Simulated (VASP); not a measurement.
These are r2SCAN meta-GGA, VASP's PBE PAW potentials (set 64) (plane waves; VASP 6.6.1) values and carry that method's errors.

VASP ran on this input.

KPOINTS_OPT:
```
k-points along high-symmetry lines
8
Line-mode
Reciprocal
  0.000000   0.000000   0.000000 ! GAMMA
  0.500000   0.500000   0.500000 ! T

  0.500000   0.500000   0.500000 ! T
  0.502831   0.497169   0.500000 ! H_2

  0.500000  -0.497169   0.497169 ! H_0
  0.500000   0.000000   0.000000 ! L

  0.500000   0.000000   0.000000 ! L
  0.000000   0.000000   0.000000 ! GAMMA

  0.000000   0.000000   0.000000 ! GAMMA
  0.498585  -0.498585   0.000000 ! S_0

  0.501415   0.000000   0.498585 ! S_2
  0.500000   0.000000   0.500000 ! F

  0.500000   0.000000   0.500000 ! F
  0.000000   0.000000   0.000000 ! GAMMA
```

KPOINTS:
```
Automatic mesh
0
Gamma
6 6 6
0 0 0
```

POSCAR:
```
KNbO3
1
    2.8400961188     1.6397305576     2.3294355007
   -2.8400961188     1.6397305576     2.3294355007
    0.0000000000    -3.2794601285     2.3294355054
K Nb O
1 1 3
Direct
  0.9862056977   0.9862056977   0.9862056977
  0.4983034914   0.4983034914   0.4983034914
  0.9674294171   0.4707656969   0.4707656969
  0.4707656969   0.9674294171   0.4707656969
  0.4707656969   0.4707656969   0.9674294171
```

**INCAR**
```
ALGO = Normal   ! blocked Davidson
LWAVE = F
LCHARG = F
NEDOS = 601
ISIF = 2   ! forces and stress, cell fixed
LMIXTAU = T
LMAXMIX = 4
EDIFF = 1E-7   ! SCF stop (eV)
NELM = 100
METAGGA = R2SCAN
LORBIT = 11   ! lm-projected
SYSTEM = KNbO3
ENCUT = 520   ! plane-wave cut-off (eV)
LREAL = F
PREC = Accurate
ISMEAR = -5   ! tetrahedra, Bloechl
LASPH = T   ! aspherical one-centre terms
```

POTCAR, in this order: K_sv Nb_sv O (PBE.64 set). Program: vasp_std.

What VASP printed:

**OSZICAR**
```
       N       E                     dE             d eps       ncg     rms          rms(c)
DAV:   1     0.382159379026E+03    0.38216E+03   -0.23131E+04  1536   0.172E+03
DAV:   2    -0.551402194188E+02   -0.43730E+03   -0.43210E+03  2008   0.568E+02
DAV:   3    -0.848695084983E+02   -0.29729E+02   -0.29655E+02  2568   0.131E+02
DAV:   4    -0.861508445750E+02   -0.12813E+01   -0.12800E+01  2544   0.228E+01
DAV:   5    -0.861762940021E+02   -0.25449E-01   -0.25448E-01  2256   0.284E+00    0.198E+01
DAV:   6    -0.642882692560E+02    0.21888E+02   -0.35177E+01  2424   0.531E+01    0.543E+00
DAV:   7    -0.620238418587E+02    0.22644E+01   -0.21595E+00  2032   0.126E+01    0.292E+00
DAV:   8    -0.658132965545E+02   -0.37895E+01   -0.12910E+00  1896   0.100E+01    0.129E+00
DAV:   9    -0.626134928402E+02    0.31998E+01   -0.83347E-01  1864   0.814E+00    0.337E-01
DAV:  10    -0.627534908002E+02   -0.14000E+00   -0.96354E-02  2672   0.277E+00    0.386E-01
DAV:  11    -0.627300499410E+02    0.23441E-01   -0.91999E-03  2120   0.912E-01    0.218E-01
DAV:  12    -0.627888826242E+02   -0.58833E-01   -0.43741E-02  1696   0.239E+00    0.142E-01
DAV:  13    -0.627870383148E+02    0.18443E-02   -0.43443E-03  2216   0.659E-01    0.650E-02
DAV:  14    -0.627865884554E+02    0.44986E-03   -0.12476E-04  2496   0.938E-02    0.667E-02
DAV:  15    -0.627891603360E+02   -0.25719E-02   -0.76898E-04  1784   0.306E-01    0.539E-02
DAV:  16    -0.627899504832E+02   -0.79015E-03   -0.36034E-04  2224   0.201E-01    0.329E-02
DAV:  17    -0.627900363649E+02   -0.85882E-04   -0.30328E-05  2480   0.532E-02    0.315E-02
DAV:  18    -0.627899993656E+02    0.36999E-04   -0.18386E-05  1928   0.458E-02    0.201E-02
DAV:  19    -0.627900445292E+02   -0.45164E-04   -0.25250E-05  1992   0.530E-02    0.405E-03
DAV:  20    -0.627900346767E+02    0.98525E-05   -0.10435E-05  2016   0.313E-02    0.312E-03
DAV:  21    -0.627900483830E+02   -0.13706E-04   -0.67634E-06  1776   0.281E-02    0.127E-03
DAV:  22    -0.627900483177E+02    0.65238E-07   -0.52149E-07  2192   0.551E-03
   1 F= -.62790048E+02 E0= -.62790048E+02  d E =0.000000E+00
       N       E                     dE             ncg
       N       E                     dE             ncg
```

OUTCAR:
```
------------------------ aborting loop because EDIFF is reached ----------------------------------------
  FORCE on cell =-STRESS in cart. coord.  units (eV):
  Direction    XX          YY          ZZ          XY          YZ          ZX
  --------------------------------------------------------------------------------------
  Total       -0.0070974     -0.0070974     -0.0439444      0.0000000     -0.0000000      0.0000000
  in kB       -0.1747045     -0.1747045     -1.0817001      0.0000000     -0.0000002      0.0000000
  external PRESSURE =      -0.4770363 kB  Pullay stress =       0.0000000 kB
  volume of cell :       65.09
      direct lattice vectors                 reciprocal lattice vectors
     2.840096119  1.639730558  2.329435501     0.176050380  0.101642736  0.143096171
    -2.840096119  1.639730558  2.329435501    -0.176050380  0.101642736  0.143096171
     0.000000000 -3.279460128  2.329435505     0.000000000 -0.203285472  0.143096214
 POSITION                                       TOTAL-FORCE (eV/Angst)
 -----------------------------------------------------------------------------------
      0.00000      0.00000      6.89191         0.000000     -0.000000     -0.009726
      0.00000      0.00000      3.48230         0.000000      0.000000      0.005848
      1.41057      0.81440      4.44680        -0.001185     -0.000684      0.001293
     -1.41057      0.81440      4.44680         0.001185     -0.000684      0.001293
      0.00000     -1.62879      4.44680         0.000000      0.001368      0.001293
 -----------------------------------------------------------------------------------
    total drift:                               -0.000000     -0.000012      0.005982
  FREE ENERGIE OF THE ION-ELECTRON SYSTEM (eV)
  ---------------------------------------------------
  free  energy   TOTEN  =       -62.7900483177 eV

  energy  without entropy=      -62.7900483177  energy(sigma->0) =      -62.79004832

 total charge

# of ion       s       p       d       tot
------------------------------------------
    1        1.962   5.698   0.042   7.701
    2        2.205   6.129   2.006  10.341
    3        1.573   3.514   0.000   5.087
    4        1.573   3.514   0.000   5.087
    5        1.573   3.514   0.000   5.087
--------------------------------------------------
tot          8.887  22.369   2.047  33.304
```
(Selected blocks of OUTCAR.)

The structure comes from a computed database's KNbO3 entry (R3m); how it stands against other phases isn't given here. It was relaxed first.
